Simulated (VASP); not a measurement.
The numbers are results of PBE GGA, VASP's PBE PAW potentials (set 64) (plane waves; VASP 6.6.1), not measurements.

Input for VASP

**POSCAR**
```
Ga32Sb32
1
   12.4495035576     0.0000000000     0.0000000000
    0.0000000000    12.4495035576     0.0000000000
    0.0000000000     0.0000000000    12.4495035576
Ga Sb
32 32
Direct
  0.5000000000   0.0000000000   0.0000000000
  0.7500000000   0.2500000000   0.0000000000
  0.7500000000   0.0000000000   0.2500000000
  0.0000000000   0.0000000000   0.0000000000
  0.2500000000   0.2500000000   0.0000000000
  0.5000000000   0.5000000000   0.0000000000
  0.7500000000   0.7500000000   0.0000000000
  0.2500000000   0.0000000000   0.2500000000
  0.5000000000   0.2500000000   0.2500000000
  0.7500000000   0.5000000000   0.2500000000
  0.5000000000   0.0000000000   0.5000000000
  0.7500000000   0.2500000000   0.5000000000
  0.7500000000   0.0000000000   0.7500000000
  0.0000000000   0.5000000000   0.0000000000
  0.2500000000   0.7500000000   0.0000000000
  0.0000000000   0.2500000000   0.2500000000
  0.2500000000   0.5000000000   0.2500000000
  0.5000000000   0.7500000000   0.2500000000
  0.0000000000   0.0000000000   0.5000000000
  0.2500000000   0.2500000000   0.5000000000
  0.5000000000   0.5000000000   0.5000000000
  0.7500000000   0.7500000000   0.5000000000
  0.2500000000   0.0000000000   0.7500000000
  0.5000000000   0.2500000000   0.7500000000
  0.7500000000   0.5000000000   0.7500000000
  0.0000000000   0.7500000000   0.2500000000
  0.0000000000   0.5000000000   0.5000000000
  0.2500000000   0.7500000000   0.5000000000
  0.0000000000   0.2500000000   0.7500000000
  0.2500000000   0.5000000000   0.7500000000
  0.5000000000   0.7500000000   0.7500000000
  0.0000000000   0.7500000000   0.7500000000
  0.6250000000   0.1250000000   0.1250000000
  0.8750000000   0.3750000000   0.1250000000
  0.8750000000   0.1250000000   0.3750000000
  0.1250000000   0.1250000000   0.1250000000
  0.3750000000   0.3750000000   0.1250000000
  0.6250000000   0.6250000000   0.1250000000
  0.8750000000   0.8750000000   0.1250000000
  0.3750000000   0.1250000000   0.3750000000
  0.6250000000   0.3750000000   0.3750000000
  0.8750000000   0.6250000000   0.3750000000
  0.6250000000   0.1250000000   0.6250000000
  0.8750000000   0.3750000000   0.6250000000
  0.8750000000   0.1250000000   0.8750000000
  0.1250000000   0.6250000000   0.1250000000
  0.3750000000   0.8750000000   0.1250000000
  0.1250000000   0.3750000000   0.3750000000
  0.3750000000   0.6250000000   0.3750000000
  0.6250000000   0.8750000000   0.3750000000
  0.1250000000   0.1250000000   0.6250000000
  0.3750000000   0.3750000000   0.6250000000
  0.6250000000   0.6250000000   0.6250000000
  0.8750000000   0.8750000000   0.6250000000
  0.3750000000   0.1250000000   0.8750000000
  0.6250000000   0.3750000000   0.8750000000
  0.8750000000   0.6250000000   0.8750000000
  0.1250000000   0.8750000000   0.3750000000
  0.1250000000   0.6250000000   0.6250000000
  0.3750000000   0.8750000000   0.6250000000
  0.1250000000   0.3750000000   0.8750000000
  0.3750000000   0.6250000000   0.8750000000
  0.6250000000   0.8750000000   0.8750000000
  0.1250000000   0.8750000000   0.8750000000
```

**INCAR**
```
SYSTEM = Ga32Sb32
PREC = Normal; ENCUT = 400; LREAL = Auto
LASPH = T
EDIFF = 1E-6; NELM = 100; NELMIN = 4
ALGO = Fast; LMAXMIX = 4
ISMEAR = 0; SIGMA = 0.05
GGA = PE
LWAVE = F; LCHARG = F; LORBIT = 11
LVHAR = T
```

File KPOINTS:
```
Automatic mesh
0
Gamma
1 1 1
0 0 0
```

POTCAR, in this order: Ga Sb (PBE.64 set). Program: vasp_gam. Read from the step before: WAVECAR.

Output of the run:

**OUTCAR**
```
 ion  position               nearest neighbor table
   1  0.500  0.000  0.000-  33 2.70  47 2.70  55 2.70  63 2.70
   2  0.750  0.250  0.000-  33 2.70  34 2.70  45 2.70  56 2.70
   3  0.750  0.000  0.250-  33 2.70  35 2.70  39 2.70  50 2.70
   4  0.000  0.000  0.000-  36 2.70  39 2.70  45 2.70  64 2.70
   5  0.250  0.250  0.000-  36 2.70  37 2.70  55 2.70  61 2.70
   6  0.500  0.500  0.000-  37 2.70  38 2.70  56 2.70  62 2.70
   7  0.750  0.750  0.000-  38 2.70  39 2.70  57 2.70  63 2.70
   8  0.250  0.000  0.250-  36 2.70  40 2.70  47 2.70  58 2.70
   9  0.500  0.250  0.250-  33 2.70  37 2.70  40 2.70  41 2.70
  10  0.750  0.500  0.250-  34 2.70  38 2.70  41 2.70  42 2.70
  11  0.500  0.000  0.500-  40 2.70  43 2.70  50 2.70  60 2.70
  12  0.750  0.250  0.500-  35 2.70  41 2.70  43 2.70  44 2.70
  13  0.750  0.000  0.750-  43 2.70  45 2.70  54 2.70  63 2.70
  14  0.000  0.500  0.000-  34 2.70  46 2.70  57 2.70  61 2.70
  15  0.250  0.750  0.000-  46 2.70  47 2.70  62 2.70  64 2.70
  16  0.000  0.250  0.250-  34 2.70  35 2.70  36 2.70  48 2.70
  17  0.250  0.500  0.250-  37 2.70  46 2.70  48 2.70  49 2.70
  18  0.500  0.750  0.250-  38 2.70  47 2.70  49 2.70  50 2.70
  19  0.000  0.000  0.500-  35 2.70  51 2.70  54 2.70  58 2.70
  20  0.250  0.250  0.500-  40 2.70  48 2.70  51 2.70  52 2.70
  21  0.500  0.500  0.500-  41 2.70  49 2.70  52 2.70  53 2.70
  22  0.750  0.750  0.500-  42 2.70  50 2.70  53 2.70  54 2.70
  23  0.250  0.000  0.750-  51 2.70  55 2.70  60 2.70  64 2.70
  24  0.500  0.250  0.750-  43 2.70  52 2.70  55 2.70  56 2.70
  25  0.750  0.500  0.750-  44 2.70  53 2.70  56 2.70  57 2.70
  26  0.000  0.750  0.250-  39 2.70  42 2.70  46 2.70  58 2.70
  27  0.000  0.500  0.500-  42 2.70  44 2.70  48 2.70  59 2.70
  28  0.250  0.750  0.500-  49 2.70  58 2.70  59 2.70  60 2.70
  29  0.000  0.250  0.750-  44 2.70  45 2.70  51 2.70  61 2.70
  30  0.250  0.500  0.750-  52 2.70  59 2.70  61 2.70  62 2.70
  31  0.500  0.750  0.750-  53 2.70  60 2.70  62 2.70  63 2.70
  32  0.000  0.750  0.750-  54 2.70  57 2.70  59 2.70  64 2.70
  33  0.625  0.125  0.125-   1 2.70   2 2.70   3 2.70   9 2.70
  34  0.875  0.375  0.125-   2 2.70  10 2.70  14 2.70  16 2.70
  35  0.875  0.125  0.375-   3 2.70  12 2.70  16 2.70  19 2.70
  36  0.125  0.125  0.125-   4 2.70   5 2.70   8 2.70  16 2.70
  37  0.375  0.375  0.125-   5 2.70   6 2.70   9 2.70  17 2.70
  38  0.625  0.625  0.125-   6 2.70   7 2.70  10 2.70  18 2.70
  39  0.875  0.875  0.125-   3 2.70   4 2.70   7 2.70  26 2.70
...
```

### OSZICAR
```
       N       E                     dE             d eps       ncg     rms          rms(c)
DAV:   1    -0.229828937559E+03   -0.22983E+03   -0.13460E-05   356   0.625E-03    0.260E-03
RMM:   2    -0.229828936454E+03    0.11055E-05   -0.11148E-06   197   0.179E-03    0.165E-03
RMM:   3    -0.229828935972E+03    0.48216E-06   -0.75564E-07   207   0.119E-03    0.418E-04
RMM:   4    -0.229828936027E+03   -0.55055E-07   -0.10092E-07   121   0.579E-04
   1 F= -.22982894E+03 E0= -.22979037E+03  d E =-.771312E-01
```

**OUTCAR**
```
------------------------ aborting loop because EDIFF is reached ----------------------------------------
  FORCE on cell =-STRESS in cart. coord.  units (eV):
  Direction    XX          YY          ZZ          XY          YZ          ZX
  --------------------------------------------------------------------------------------
  Total       14.0144220     14.0144220     14.0144220      0.0000000      0.0000000     -0.0000000
  in kB       11.6366956     11.6366956     11.6366956      0.0000000      0.0000000     -0.0000000
  external PRESSURE =      11.6366956 kB  Pullay stress =       0.0000000 kB
  volume of cell :     1929.55
      direct lattice vectors                 reciprocal lattice vectors
    12.449503558  0.000000000  0.000000000     0.080324488  0.000000000  0.000000000
     0.000000000 12.449503558  0.000000000     0.000000000  0.080324488  0.000000000
     0.000000000  0.000000000 12.449503558     0.000000000  0.000000000  0.080324488
  FREE ENERGIE OF THE ION-ELECTRON SYSTEM (eV)
  ---------------------------------------------------
  free  energy   TOTEN  =      -229.8289360266 eV

  energy  without entropy=     -229.7518048667  energy(sigma->0) =     -229.79037045

 total charge

# of ion       s       p       d       tot
------------------------------------------
    1        1.110   1.072   0.083   2.264
    2        1.110   1.072   0.083   2.264
    3        1.110   1.072   0.083   2.264
    4        1.110   1.072   0.083   2.264
    5        1.110   1.072   0.083   2.264
    6        1.110   1.072   0.083   2.264
    7        1.110   1.072   0.083   2.264
    8        1.110   1.072   0.083   2.264
    9        1.110   1.072   0.083   2.264
   10        1.110   1.072   0.083   2.264
   11        1.110   1.072   0.083   2.264
   12        1.110   1.072   0.083   2.264
   13        1.110   1.072   0.083   2.264
   14        1.110   1.072   0.083   2.264
   15        1.110   1.072   0.083   2.264
   16        1.110   1.072   0.083   2.264
   17        1.110   1.072   0.083   2.264
   18        1.110   1.072   0.083   2.264
   19        1.110   1.072   0.083   2.264
   20        1.110   1.072   0.083   2.264
   21        1.110   1.072   0.083   2.264
   22        1.110   1.072   0.083   2.264
   23        1.110   1.072   0.083   2.264
   24        1.110   1.072   0.083   2.264
   25        1.110   1.072   0.083   2.264
   26        1.110   1.072   0.083   2.264
   27        1.110   1.072   0.083   2.264
   28        1.110   1.072   0.083   2.264
   29        1.110   1.072   0.083   2.264
   30        1.110   1.072   0.083   2.264
   31        1.110   1.072   0.083   2.264
   32        1.110   1.072   0.083   2.264
   33        1.135   1.327   0.022   2.484
   34        1.135   1.327   0.022   2.484
   35        1.135   1.327   0.022   2.484
   36        1.135   1.327   0.022   2.484
   37        1.135   1.327   0.022   2.484
   38        1.135   1.327   0.022   2.484
   39        1.135   1.327   0.022   2.484
   40        1.135   1.327   0.022   2.484
   41        1.135   1.327   0.022   2.484
   42        1.135   1.327   0.022   2.484
   43        1.135   1.327   0.022   2.484
   44        1.135   1.327   0.022   2.484
   45        1.135   1.327   0.022   2.484
   46        1.135   1.327   0.022   2.484
   47        1.135   1.327   0.022   2.484
   48        1.135   1.327   0.022   2.484
   49        1.135   1.327   0.022   2.484
   50        1.135   1.327   0.022   2.484
   51        1.135   1.327   0.022   2.484
   52        1.135   1.327   0.022   2.484
   53        1.135   1.327   0.022   2.484
   54        1.135   1.327   0.022   2.484
   55        1.135   1.327   0.022   2.484
   56        1.135   1.327   0.022   2.484
   57        1.135   1.327   0.022   2.484
   58        1.135   1.327   0.022   2.484
   59        1.135   1.327   0.022   2.484
   60        1.135   1.327   0.022   2.484
   61        1.135   1.327   0.022   2.484
   62        1.135   1.327   0.022   2.484
   63        1.135   1.327   0.022   2.484
   64        1.135   1.327   0.022   2.484
--------------------------------------------------
tot         71.839  76.757   3.344 151.940
```
(Selected blocks of OUTCAR.)

File OUTCAR:
```
 val. band max:        3.5072653123   @ k =   0.0000   0.0000   0.0000

 cond. band min:       3.8269419066   @ k =   0.0000   0.0000   0.0000


 Fermi energy:         3.5224938187

 k-point     1 :       0.0000    0.0000    0.0000
  band No.  band energies     occupation
      1      -7.6057      2.00000
      2      -6.8426      2.00000
      3      -6.8426      2.00000
      4      -6.8426      2.00000
      5      -6.8426      2.00000
      6      -6.8426      2.00000
      7      -6.8426      2.00000
      8      -6.2426      2.00000
      9      -6.2426      2.00000
     10      -6.2426      2.00000
     11      -6.2426      2.00000
     12      -6.2426      2.00000
     13      -6.2426      2.00000
     14      -6.2426      2.00000
     15      -6.2426      2.00000
     16      -6.2426      2.00000
     17      -6.2426      2.00000
     18      -6.2426      2.00000
     19      -6.2426      2.00000
     20      -6.1490      2.00000
     21      -6.1490      2.00000
     22      -6.1490      2.00000
     23      -6.1490      2.00000
     24      -5.4060      2.00000
     25      -5.4060      2.00000
     26      -5.4060      2.00000
     27      -5.3741      2.00000
     28      -5.3741      2.00000
     29      -5.3741      2.00000
     30      -5.3741      2.00000
     31      -5.3741      2.00000
     32      -5.3741      2.00000
     33      -3.0562      2.00000
     34      -3.0562      2.00000
     35      -3.0562      2.00000
     36      -2.9357      2.00000
     37      -2.9357      2.00000
     38      -2.9357      2.00000
     39      -2.9357      2.00000
     40      -2.9357      2.00000
     41      -2.9357      2.00000
     42      -2.5985      2.00000
     43      -2.5985      2.00000
     44      -2.5985      2.00000
     45      -2.5985      2.00000
     46      -1.8751      2.00000
     47      -1.8751      2.00000
     48      -1.8751      2.00000
     49      -1.8751      2.00000
     50      -1.8751      2.00000
     51      -1.8751      2.00000
...
```

The supercell is sampled at Γ alone, which is coarse: total energies, pressure and levels can be off, energies of defects by several tenths of an eV. The levels at the printed valence band maximum are only partly filled: the Fermi energy lies within the smearing width of them, and the entropy term is not zero. The distance to the printed conduction band minimum is therefore not a band gap. This run has none, though real GaSb is a semiconductor. Unless said otherwise, spin-orbit coupling is left out, though it shifts the bands of the heavy elements here.

The cell is a supercell, built from GaSb (zinc blende).
